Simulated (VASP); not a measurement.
All values below come from PBE GGA, VASP's PBE PAW potentials (set 64) (plane waves; VASP).

A VASP calculation is set up with these files.

### POSCAR
```
K2S
1
    0.0000000000     3.5152177110     3.5152177110
    3.5152177110     0.0000000000     3.5152177110
    3.5152177110     3.5152177110     0.0000000000
K S
2 1
Direct
  0.2500000000   0.2500000000   0.2500000000
  0.7500000000   0.7500000000   0.7500000000
  0.0000000000   0.0000000000   0.0000000000
```

**INCAR**
```
! general
SYSTEM   =  K2S
PREC     =  Accurate
ENCUT    =  500
LREAL    =  F
LASPH    =  T

! electronic loop
EDIFF    =  1E-6
NELM     =  100
ALGO     =  Normal

! smearing
ISMEAR   =  0
SIGMA    =  0.05

! functional
GGA      =  PE

! ions
IBRION   =  2
NSW      =  40
ISIF     =  3
EDIFFG   =  -0.02
PSTRESS  =  50

! output
LWAVE    =  F
LCHARG   =  F
```

KPOINTS:
```
Automatic mesh
0
Gamma
6 6 6
0 0 0
```

POTCAR, in this order: K_sv S (PBE.64 set). Program: vasp_std.

Q: What does the run give for the energy per atom (σ→0) and band gap (on the k-mesh)?

A: 
- energy per atom (σ→0): -3.064 eV/atom
- band gap (on the k-mesh): 2.78 eV

File OSZICAR:
```
...
DAV:   9    -0.918736822800E+01    0.59907E-02   -0.71198E-02   632   0.104E+00    0.305E-01
DAV:  10    -0.919129254184E+01   -0.39243E-02   -0.68093E-03   528   0.435E-01    0.143E-01
DAV:  11    -0.919191015535E+01   -0.61761E-03   -0.14082E-03   640   0.171E-01    0.436E-02
DAV:  12    -0.919204829540E+01   -0.13814E-03   -0.38013E-04   584   0.791E-02    0.441E-02
DAV:  13    -0.919205234925E+01   -0.40539E-05   -0.48365E-05   640   0.267E-02    0.122E-02
DAV:  14    -0.919205378463E+01   -0.14354E-05   -0.32993E-06   448   0.104E-02    0.658E-03
DAV:  15    -0.919205366981E+01    0.11482E-06   -0.80253E-07   592   0.388E-03
   1 F= -.64809502E+01 E0= -.64809502E+01  d E =-.648095E+01
```

The compound is K2S in the antifluorite structure. It was relaxed first under an external pressure of 5 GPa. With PSTRESS set, F and E0 in the last line of OSZICAR include the PV term (an enthalpy); the energy per atom above leaves it out.
